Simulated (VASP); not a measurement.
Computed with PBE GGA, VASP's PBE PAW potentials (set 64) (plane waves; VASP).

A VASP calculation is set up with these files.

KPOINTS:
```
Automatic mesh
0
Gamma
14 14 14
0 0 0
```

File POSCAR:
```
Mg2Ge
1
   -0.0000000000     3.2034967184     3.2034967184
    3.2034967184    -0.0000000000     3.2034967184
    3.2034967184     3.2034967184     0.0000000000
Mg Ge
2 1
Direct
  0.2500000000   0.2500000000   0.2500000000
  0.7500000000   0.7500000000   0.7500000000
  1.0000000000   0.0000000000   1.0000000000
```

**INCAR**
```
GGA = PE
NEDOS = 1001
ALGO = Normal
EDIFF = 1E-7
ENCUT = 400   ! plane-wave cut-off (eV)
LREAL = .FALSE.   ! projection in real space or not
CSHIFT = 0.1
LOPTICS = .TRUE.
SIGMA = 0.01   ! width (eV)
LASPH = .TRUE.   ! aspherical one-centre terms
LWAVE = .FALSE.
LCHARG = .FALSE.
ISMEAR = 0   ! Gaussian
SYSTEM = Mg2Ge
NELM = 100   ! most electronic steps
NBANDS = 39
LMAXMIX = 4
PREC = Accurate
```

POTCAR, in this order: Mg Ge_d (PBE.64 set). Program: vasp_std.

The run wrote:

OUTCAR:
```
 ion  position               nearest neighbor table
   1  0.250  0.250  0.250-   3 2.77   3 2.77   3 2.77   3 2.77   2 3.20   2 3.20   2 3.20   2 3.20
                             2 3.20   2 3.20
   2  0.750  0.750  0.750-   3 2.77   3 2.77   3 2.77   3 2.77   1 3.20   1 3.20   1 3.20   1 3.20
                             1 3.20   1 3.20
   3  0.000  0.000  0.000-   2 2.77   2 2.77   2 2.77   1 2.77   2 2.77   1 2.77   1 2.77   1 2.77
  LATTYP: Found a face centered cubic cell.
 ALAT       =     6.4069934368
 Subroutine PRICEL returns:
 Original cell was already a primitive cell.
 Subroutine GETGRP returns: Found 48 space group operations
The static configuration has the point symmetry O_h .
The dynamic configuration has the point symmetry O_h .
 Subroutine INISYM returns: Found 48 space group operations
 Subroutine IBZKPT returns following result:
 Found    104 irreducible k-points:

 Following reciprocal coordinates:
            Coordinates               Weight
  0.000000  0.000000  0.000000      1.000000
  0.071429  0.000000  0.000000      8.000000
  0.142857  0.000000  0.000000      8.000000
  0.214286  0.000000  0.000000      8.000000
  0.285714  0.000000  0.000000      8.000000
  0.357143  0.000000  0.000000      8.000000
  0.428571  0.000000  0.000000      8.000000
  0.500000  0.000000  0.000000      4.000000
  0.071429  0.071429  0.000000      6.000000
  0.142857  0.071429  0.000000     24.000000
  0.214286  0.071429  0.000000     24.000000
  0.285714  0.071429  0.000000     24.000000
  0.357143  0.071429  0.000000     24.000000
  0.428571  0.071429  0.000000     24.000000
  0.500000  0.071429  0.000000     24.000000
 -0.428571  0.071429  0.000000     24.000000
 -0.357143  0.071429  0.000000     24.000000
 -0.285714  0.071429  0.000000     24.000000
 -0.214286  0.071429  0.000000     24.000000
 -0.142857  0.071429  0.000000     24.000000
 -0.071429  0.071429  0.000000     12.000000
  0.142857  0.142857  0.000000      6.000000
  0.214286  0.142857  0.000000     24.000000
  0.285714  0.142857  0.000000     24.000000
  0.357143  0.142857  0.000000     24.000000
  0.428571  0.142857  0.000000     24.000000
  0.500000  0.142857  0.000000     24.000000
 -0.428571  0.142857  0.000000     24.000000
 -0.357143  0.142857  0.000000     24.000000
 -0.285714  0.142857  0.000000     24.000000
 -0.214286  0.142857  0.000000     24.000000
 -0.142857  0.142857  0.000000     12.000000
  0.214286  0.214286  0.000000      6.000000
  0.285714  0.214286  0.000000     24.000000
  0.357143  0.214286  0.000000     24.000000
  0.428571  0.214286  0.000000     24.000000
  0.500000  0.214286  0.000000     24.000000
 -0.428571  0.214286  0.000000     24.000000
 -0.357143  0.214286  0.000000     24.000000
 -0.285714  0.214286  0.000000     24.000000
   k-points           NKPTS =    104   k-points in BZ     NKDIM =    104   number of bands    NBANDS=     39
   number of dos      NEDOS =   1001   number of ions     NIONS =      3
   total plane-waves  NPLWV =  27000
   dimension x,y,z NGX =    30 NGY =   30 NGZ =   30
   dimension x,y,z NGXF=    60 NGYF=   60 NGZF=   60
   ions per type =               2   1
   PREC   = accura    normal or accurate (medium, high low for compatibility)
   ISTART =      0    job   : 0-new  1-cont  2-samecut
   ICHARG =      2    charge: 1-file 2-atom 10-const
   ISPIN  =      1    spin polarized calculation?
   LNONCOLLINEAR =      F non collinear calculations
   LSORBIT =      F    spin-orbit coupling
   INIWAV =      1    electr: 0-lowe 1-rand  2-diag
   ENCUT  =  400.0 eV  29.40 Ry    5.42 a.u.   7.39  7.39  7.39*2*pi/ulx,y,z
   NELM   =    100;   NELMIN=  2; NELMDL= -5     # of ELM steps
   EDIFF  = 0.1E-06   stopping-criterion for ELM
...
```

### OSZICAR
```
       N       E                     dE             d eps       ncg     rms          rms(c)
DAV:   1     0.135857035031E+03    0.13586E+03   -0.51670E+03 11449   0.653E+02
DAV:   2     0.104638771847E+02   -0.12539E+03   -0.11394E+03  8859   0.334E+02
DAV:   3    -0.824351184708E+01   -0.18707E+02   -0.18512E+02  9507   0.458E+01
DAV:   4    -0.883080044737E+01   -0.58729E+00   -0.58700E+00  9648   0.857E+00
DAV:   5    -0.883809162226E+01   -0.72912E-02   -0.72910E-02  9297   0.107E+00    0.322E+00
DAV:   6    -0.844233482013E+01    0.39576E+00   -0.15535E-01 12452   0.142E+00    0.171E+00
DAV:   7    -0.836119627857E+01    0.81139E-01   -0.91016E-02  9290   0.124E+00    0.506E-01
DAV:   8    -0.836237051842E+01   -0.11742E-02   -0.14027E-02 12009   0.687E-01    0.168E-01
DAV:   9    -0.836253278030E+01   -0.16226E-03   -0.37951E-04  9307   0.100E-01    0.374E-02
DAV:  10    -0.836251619190E+01    0.16588E-04   -0.60030E-05 11767   0.685E-02    0.109E-02
DAV:  11    -0.836252432004E+01   -0.81281E-05   -0.73854E-06  9301   0.124E-02    0.332E-03
DAV:  12    -0.836252485413E+01   -0.53409E-06   -0.38482E-07 10274   0.324E-03    0.119E-03
DAV:  13    -0.836252471826E+01    0.13586E-06   -0.80621E-08  9310   0.807E-04    0.293E-04
DAV:  14    -0.836252469788E+01    0.20385E-07   -0.19574E-09  5932   0.265E-04
   1 F= -.83625247E+01 E0= -.83625247E+01  d E =-.119539E-28
 imaginary and real dielectric function
```

File OUTCAR:
```
------------------------ aborting loop because EDIFF is reached ----------------------------------------
  FORCE on cell =-STRESS in cart. coord.  units (eV):
  Direction    XX          YY          ZZ          XY          YZ          ZX
  --------------------------------------------------------------------------------------
  Total        0.0408075      0.0408075      0.0408075      0.0000000      0.0000000      0.0000000
  in kB        0.9943686      0.9943686      0.9943686      0.0000000      0.0000000      0.0000000
  external PRESSURE =       0.9943686 kB  Pullay stress =       0.0000000 kB
  volume of cell :       65.75
      direct lattice vectors                 reciprocal lattice vectors
     0.000000000  3.203496718  3.203496718    -0.156079448  0.156079448  0.156079448
     3.203496718  0.000000000  3.203496718     0.156079448 -0.156079448  0.156079448
     3.203496718  3.203496718  0.000000000     0.156079448  0.156079448 -0.156079448
  FREE ENERGIE OF THE ION-ELECTRON SYSTEM (eV)
  ---------------------------------------------------
  free  energy   TOTEN  =        -8.3625246979 eV

  energy  without entropy=       -8.3625246979  energy(sigma->0) =       -8.36252470

 plasma frequency squared (from intraband transitions) (eV^2)
  --------------------------------------------------------------------------------------
       0.000       0.000      -0.000
      -0.000       0.000       0.000
      -0.000      -0.000       0.000

 plasma frequency squared (from interband transitions, int dw w eps(2)(w)) (eV^2)
  --------------------------------------------------------------------------------------
     182.943       0.000      -0.000       0.000       0.000      -0.000
      -0.000      -0.000     182.943       0.000      -0.000      -0.000
       0.000       0.000      -0.000       0.000     182.943       0.000
```
(Selected blocks of OUTCAR.)

The compound is Mg2Ge in the antifluorite structure. It was relaxed first.
